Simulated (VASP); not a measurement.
# NbAs2 under strain

Aim: follow the pressure of NbAs2 through compression, expansion and shear. All runs use LDA. Left out of this account: 1 further run (self-consistent run: a reference on another mesh). The start is a cell from a database of measured crystal structures.

Calculated with VASP 6.6.1; LDA; plane waves and PAW (Nb_sv, As).

The database entry behind the starting cell differs from later determinations by our own check (b about 0.4 % long), so it need not match the best structure at ambient conditions.

### Step 1. Starting point

It takes space group C2/m (No. 12, monoclinic). Conventional cell: a = 9.368 Å, b = 3.396 Å, c = 7.799 Å, α = 90.00°, β = 119.42°, γ = 90.00°. Nb has 8 As at 2.66 to 2.74 Å nearest. As has 5 Nb at 2.70 to 2.74 Å nearest. As has 1 As at 2.44 Å and 3 Nb at 2.66 to 2.67 Å nearest. Farther neighbours are not listed.

### Step 2. Bands, cell as listed

Levels along the symmetry lines show where the bands peak and cross; KPOINTS_OPT computes them in the converged potential. LDA, the lowest rung, knows the local density alone.

Input file INCAR:

```
SYSTEM = NbAs2
PREC = Accurate
ENCUT = 400
EDIFF = 1E-06
NELM = 100
ISMEAR = -1
SIGMA = 0.05
LREAL = .FALSE.
ALGO = Normal
GGA = CA
NBANDS = 39
LASPH = .TRUE.
LORBIT = 11
LWAVE = .FALSE.
LCHARG = .FALSE.
KPAR = 4
```

Input file POSCAR:

```
NbAs2
1.0
    0.0000000000     -3.3960000000      0.0000000000
   -4.6840000000      1.6980000000      0.0000000000
   -0.8530700972      1.6980000000     -6.7932596800
Nb As
2 4
Direct
    0.8426000000      0.8817000000      0.8035000000
    0.1574000000      0.1183000000      0.1965000000
    0.5941000000      0.2966000000      0.8916000000
    0.4059000000      0.7034000000      0.1084000000
    0.1400000000      0.7520000000      0.5280000000
    0.8600000000      0.2480000000      0.4720000000
```

Input file KPOINTS:

```
Automatic mesh
0
Gamma
10 10 10
0 0 0
```

Input file KPOINTS_OPT:

```
Line mode
16
Line-mode
Reciprocal
  0.00000000  -0.50000000   0.00000000 X
  0.00000000   0.00000000   0.00000000 GAMMA

  0.00000000   0.00000000   0.00000000 GAMMA
  0.00000000   0.00000000  -0.50000000 Y

  0.00000000  -0.50000000  -0.50000000 L
  0.00000000   0.00000000   0.00000000 GAMMA

  0.00000000   0.00000000   0.00000000 GAMMA
  0.50000000   0.00000000   0.00000000 Z

  0.50000000  -0.50000000   0.00000000 N
  0.00000000   0.00000000   0.00000000 GAMMA

  0.00000000   0.00000000   0.00000000 GAMMA
  0.50000000   0.00000000  -0.50000000 M

  0.50000000  -0.50000000  -0.50000000 R
  0.00000000   0.00000000   0.00000000 GAMMA
```

The projector-augmented-wave data sets are Nb_sv and As (LDA family, release 64).

Launch:

```console
> mpirun -np 4 vasp_std
```

Log:

```text
[banner, memory and clock lines left out]
running    4 mpi-ranks, on    1 nodes
 distrk:  each k-point on    1 cores,    4 groups
 distr:  one band on    1 cores,    1 groups

 POSCAR found type information on POSCAR NbAs
 POSCAR found :  2 types and       6 ions
 LDA part: xc-table for (Slater(with rela. corr.)+CA(PZ))
 , standard interpolation
 POSCAR, INCAR and KPOINTS ok, starting setup
 FFT: planning ... GRIDC
 FFT: planning ... GRID_SOFT
 FFT: planning ... GRID
 WAVECAR not read
 entering main loop
       N       E                     dE             d eps       ncg     rms          rms(c)
DAV:   1     0.330660551968E+03    0.33066E+03   -0.19068E+04 22252   0.917E+02
DAV:   2    -0.205172144966E+02   -0.35118E+03   -0.33333E+03 29817   0.346E+02
DAV:   3    -0.470923020209E+02   -0.26575E+02   -0.26036E+02 35488   0.740E+01
DAV:   4    -0.495149391243E+02   -0.24226E+01   -0.23992E+01 36671   0.179E+01
DAV:   5    -0.495570031353E+02   -0.42064E-01   -0.42056E-01 32535   0.246E+00    0.116E+01
DAV:   6    -0.479747532073E+02    0.15822E+01   -0.44572E+00 34640   0.143E+01    0.423E+00
DAV:   7    -0.477138433772E+02    0.26091E+00   -0.77186E-01 33718   0.571E+00    0.295E+00
DAV:   8    -0.476573435429E+02    0.56500E-01   -0.13202E-01 30992   0.217E+00    0.573E-01
DAV:   9    -0.476560297681E+02    0.13138E-02   -0.16201E-02 29591   0.585E-01    0.276E-01
DAV:  10    -0.476557196639E+02    0.31010E-03   -0.21045E-03 34288   0.285E-01    0.833E-02
DAV:  11    -0.476557243720E+02   -0.47082E-05   -0.20980E-04 31069   0.821E-02    0.256E-02
DAV:  12    -0.476557218549E+02    0.25172E-05   -0.20471E-05 27301   0.237E-02    0.693E-03
DAV:  13    -0.476557217442E+02    0.11067E-06   -0.23845E-06 21626   0.995E-03
   1 F= -.47655722E+02 E0= -.47653056E+02  d E =-.533248E-02
 Start KPOINTS_OPT (optional k-point list driver)
k-point batch [1-112\112]
       N       E                     dE             ncg
DAV:   1     0.182856426812E+05   -0.58636E+05     8880
DAV:   2    -0.218432049526E+05   -0.40129E+05    11701
DAV:   3    -0.250037738205E+05   -0.31606E+04    14128
DAV:   4    -0.252812908363E+05   -0.27752E+03    14195
DAV:   5    -0.252874001739E+05   -0.61093E+01    12716
DAV:   6    -0.252875179361E+05   -0.11776E+00    12646
DAV:   7    -0.252875215286E+05   -0.35925E-02    12465
DAV:   8    -0.252875216645E+05   -0.13587E-03    12454
DAV:   9    -0.252875216667E+05   -0.21979E-05     7311
DAV:  10    -0.252875216672E+05   -0.52267E-06     6941
```

Wall time 2.1 min (4 MPI ranks of Intel Xeon Platinum 8488C (Sapphire Rapids), shared host); peak memory 4 GiB; 8.5 min of CPU time.

The logs omit lines about the potential files and the build; timing stands in the text.

OUTCAR, selected parts (step 2):

```text
ion  position               nearest neighbor table
   1  0.843  0.882  0.803-   5 2.66   5 2.66   6 2.67   3 2.70   3 2.70   3 2.73   4 2.74   4 2.74
                             2 3.04
   2  0.157  0.118  0.197-   6 2.66   6 2.66   5 2.67   4 2.70   4 2.70   4 2.73   3 2.74   3 2.74
                             1 3.04
   3  0.594  0.297  0.892-   1 2.70   1 2.70   1 2.73   2 2.74   2 2.74
   4  0.406  0.703  0.108-   2 2.70   2 2.70   2 2.73   1 2.74   1 2.74
   5  0.140  0.752  0.528-   6 2.44   1 2.66   1 2.66   2 2.67   6 2.86   6 2.86
   6  0.860  0.248  0.472-   5 2.44   2 2.66   2 2.66   1 2.67   5 2.86   5 2.86

  LATTYP: Found a base centered monoclinic cell.
 ALAT       =     9.3680000000
 B/A-ratio  =     0.3625106746
 C/A-ratio  =     0.8325149445
 COS(beta)  =    -0.4912078347

 Subroutine GETGRP returns: Found  4 space group operations
 (whereof  4 operations were pure point group operations)

The static configuration has the point symmetry C_2h.

 Found    282 irreducible k-points:

   k-points           NKPTS =    282   k-points in BZ     NKDIM =    282   number of bands    NBANDS=     39

   dimension x,y,z NGX =    24 NGY =   32 NGZ =   48
   dimension x,y,z NGXF=    48 NGYF=   64 NGZF=   96

   ENCUT  =  400.0 eV  29.40 Ry    5.42 a.u.   5.54  8.12 11.50*2*pi/ulx,y,z

   NELECT =      46.0000    total number of electrons

 k-points in reciprocal lattice and weights: Automatic mesh
   0.00000000  0.00000000  0.00000000       0.001
   0.10000000  0.00000000  0.00000000       0.004
   0.20000000  0.00000000  0.00000000       0.004
   0.30000000  0.00000000  0.00000000       0.004
   0.40000000  0.00000000  0.00000000       0.004
   0.50000000  0.00000000  0.00000000       0.002
   0.00000000  0.10000000  0.00000000       0.002
   0.10000000  0.10000000  0.00000000       0.004
   0.20000000  0.10000000  0.00000000       0.004
[...]
0.00000000  0.40000000  0.50000000       0.002
   0.00000000  0.50000000  0.50000000       0.001

 average (electrostatic) potential at core
       1 -80.3072       2 -80.3072       3 -49.4941       4 -49.4941       5 -49.7152
       6 -49.7152

 E-fermi :   8.1897

 k-point     1 :       0.0000    0.0000    0.0000
  band No.  band energies     occupation
    ...
     19       6.4299      2.00000
     20       6.4384      2.00000
     21       7.0940      2.00000
     22       7.3338      2.00000
     23       8.0205      1.93434
     24       8.9678      0.00000
     25       9.3707      0.00000
     26      10.1158      0.00000
     27      11.0047      0.00000
     28      11.1434      0.00000
    ...

 k-point     2 :       0.1000    0.0000    0.0000
  band No.  band energies     occupation
    ...
     19       6.3894      2.00000
     20       6.4046      2.00000
     21       6.8807      2.00000
     22       7.0316      2.00000
     23       7.9845      1.96747
     24       9.1287      0.00000
     25       9.6395      0.00000
     26       9.7716      0.00000
     27      10.6503      0.00000
     28      11.1390      0.00000
    ...

 k-point     3 :       0.2000    0.0000    0.0000
  band No.  band energies     occupation
    ...
     19       5.9871      2.00000
     20       6.3476      2.00000
     21       6.6516      2.00000
     22       6.8052      2.00000
     23       7.7033      1.99988
     24       9.0972      0.00000
     25       9.3864      0.00000
     26      10.0865      0.00000
     27      10.4886      0.00000
     28      10.9810      0.00000
    ...

  Total       -3.0739779     -3.5006326     -3.3803158      0.0000000      0.0000000     -0.0610322
  in kB      -45.5772939    -51.9032232    -50.1193090      0.0000000      0.0000000     -0.9049134
  external PRESSURE =     -49.1999420 kB  Pullay stress =       0.0000000 kB

  energy-cutoff  :      400.00
  volume of cell :      108.06
      direct lattice vectors                 reciprocal lattice vectors
     0.000000000 -3.396000000  0.000000000    -0.106746371 -0.294464075 -0.060197590
    -4.684000000  1.698000000  0.000000000    -0.213492741  0.000000000  0.026809556
    -0.853070097  1.698000000 -6.793259680     0.000000000  0.000000000 -0.147204736

 POSITION                                       TOTAL-FORCE (eV/Angst)
 -----------------------------------------------------------------------------------
     -4.81532      0.00000     -5.45838        -0.022424      0.000000     -0.093290
     -0.72175     -0.00000     -1.33488         0.022424     -0.000000      0.093290
     -2.14987      0.00000     -6.05687         0.088786      0.000000     -0.135170
     -3.38720      0.00000     -0.73639        -0.088786     -0.000000      0.135170
     -3.97279      1.69800     -3.58684        -0.233890      0.000000     -0.095230
     -1.56428     -1.69800     -3.20642         0.233890     -0.000000      0.095230
 -----------------------------------------------------------------------------------
    total drift:                                0.000000     -0.000000      0.000000

  FREE ENERGIE OF THE ION-ELECTRON SYSTEM (eV)
  ---------------------------------------------------
  free  energy   TOTEN  =       -47.6557217442 eV

  energy  without entropy=      -47.6503892685  energy(sigma->0) =      -47.65305551

 total charge
# of ion       s       p       d       tot
------------------------------------------
    1        2.159   6.019   2.498  10.676
    2        2.159   6.019   2.498  10.676
    3        1.234   1.525   0.055   2.814
    4        1.234   1.525   0.055   2.814
    5        1.244   1.503   0.062   2.809
    6        1.244   1.503   0.062   2.809
--------------------------------------------------
tot          9.274  18.094   5.230  32.598

[... 3 further parts left out ...]
```

Spin-orbit coupling is off here; it would split degenerate levels. The cell is typed on its shortest vectors, so the axes of tensors and the coordinates of k-points follow the printed cell and not the standard setting. At this level the cell is under a tension of 4.9 GPa, so at these settings it is away from equilibrium.

Numbers from this step:

| Quantity | Value |
| --- | --- |
| SCF cycles | 13 |
| electrons | 46 |
| bands | 39 |
| irreducible k-points | 282 |
| symmetry operations | 4 |
| free energy (TOTEN) | -47.66 eV |
| energy at zero smearing | -47.65 eV |
| Fermi energy | 8.190 eV |
| pressure | -4.920 GPa |
| metallic | yes |

The electronic bands at the labelled points (eV, zero at the Fermi level; # counts the bands kept):

```
          point     #9    #10    #11    #12   #13   #14   #15   #16
              X  -0.93  -0.77  -0.70   0.08  0.52  1.19  1.32  1.98
0.47 of the way  -1.55  -1.02  -0.60  -0.57  0.81  1.34  1.77  2.23
              Γ  -1.75  -1.10  -0.86  -0.17  0.78  1.18  1.93  2.81
0.47 of the way  -1.59  -0.87  -0.85  -0.59  0.89  1.46  1.63  2.73
              Y  -1.73  -1.30  -0.58  -0.21  0.06  2.06  2.13  2.16
      jump to L  -0.91  -0.81  -0.22  -0.12  0.51  0.74  1.86  2.23
0.53 of the way  -1.33  -1.27  -0.99  -0.53  0.97  1.47  1.71  1.73
              Γ  -1.75  -1.10  -0.86  -0.17  0.78  1.18  1.93  2.81
0.47 of the way  -1.95  -1.59  -1.47  -0.62  0.87  1.27  1.93  2.34
              Z  -2.17  -1.85  -1.43  -1.02  1.47  1.99  2.23  2.52
      jump to N  -1.83  -1.74  -1.36  -0.71  0.50  1.27  1.94  2.51
0.53 of the way  -2.03  -1.69  -1.26  -0.89  0.86  1.11  1.92  2.28
              Γ  -1.75  -1.10  -0.86  -0.17  0.78  1.18  1.93  2.81
0.47 of the way  -2.03  -1.69  -1.26  -0.89  0.86  1.11  1.92  2.28
              M  -1.83  -1.74  -1.36  -0.71  0.50  1.27  1.94  2.51
      jump to R  -2.17  -1.85  -1.43  -1.02  1.47  1.99  2.23  2.52
0.53 of the way  -1.95  -1.59  -1.47  -0.62  0.87  1.27  1.93  2.34
              Γ  -1.75  -1.10  -0.86  -0.17  0.78  1.18  1.93  2.81
```

Of the projections kept (Nb, As), the largest for each band there; the rest of the weight can lie on other orbitals:

```
point       #9      #10      #11      #12      #13      #14      #15      #16
    X  Nb 0.67  As 0.69  Nb 0.54  Nb 0.72  Nb 0.84  As 0.56  As 0.65  Nb 0.56
    Γ  Nb 0.56  Nb 0.63  Nb 0.52  As 0.60  Nb 0.91  Nb 0.72  As 0.84  Nb 0.63
    Y  Nb 0.54  Nb 0.68  As 0.66  Nb 0.55  Nb 0.63  Nb 0.64  Nb 0.73  Nb 0.72
    L  Nb 0.69  As 0.91  Nb 0.71  Nb 0.66  Nb 0.79  Nb 0.95  As 0.95  As 0.58
    Γ  Nb 0.56  Nb 0.63  Nb 0.52  As 0.60  Nb 0.91  Nb 0.72  As 0.84  Nb 0.63
    Z  Nb 0.59  Nb 0.59  Nb 0.63  As 0.51  Nb 0.73  As 0.69  Nb 0.72  Nb 0.77
```

Force by atom:

```
atom  x (eV/Å)  y (eV/Å)  z (eV/Å)   size
 Nb1    -0.022     0.000    -0.093  0.096
 Nb2     0.022     0.000     0.093  0.096
 As3     0.089     0.000    -0.135  0.162
 As4    -0.089     0.000     0.135  0.162
 As5    -0.234     0.000    -0.095  0.253
 As6     0.234     0.000     0.095  0.253
```

There is no gap at this level.

(Continued in part 2 of 4.)

[Lines on the potential files, build, host, timing and source positions are cut from VASP's logs without a mark.]

[Logs are printed without paths, hosts, clocks, repeated set-up lines and the standing remarks that a program may print on its own settings, such as how far it seeks lower states.]

[Hosts, paths, dates, database ids (printed as entryN), source tags and the programs' standing remarks are cut or masked in the printed files.]

[A measured line is paired with the nearest computed mode of its activity, which favours agreement.]

[In band tables of VASP the shares of atoms and orbitals are scaled to a sum of 1 inside the atoms' spheres.]
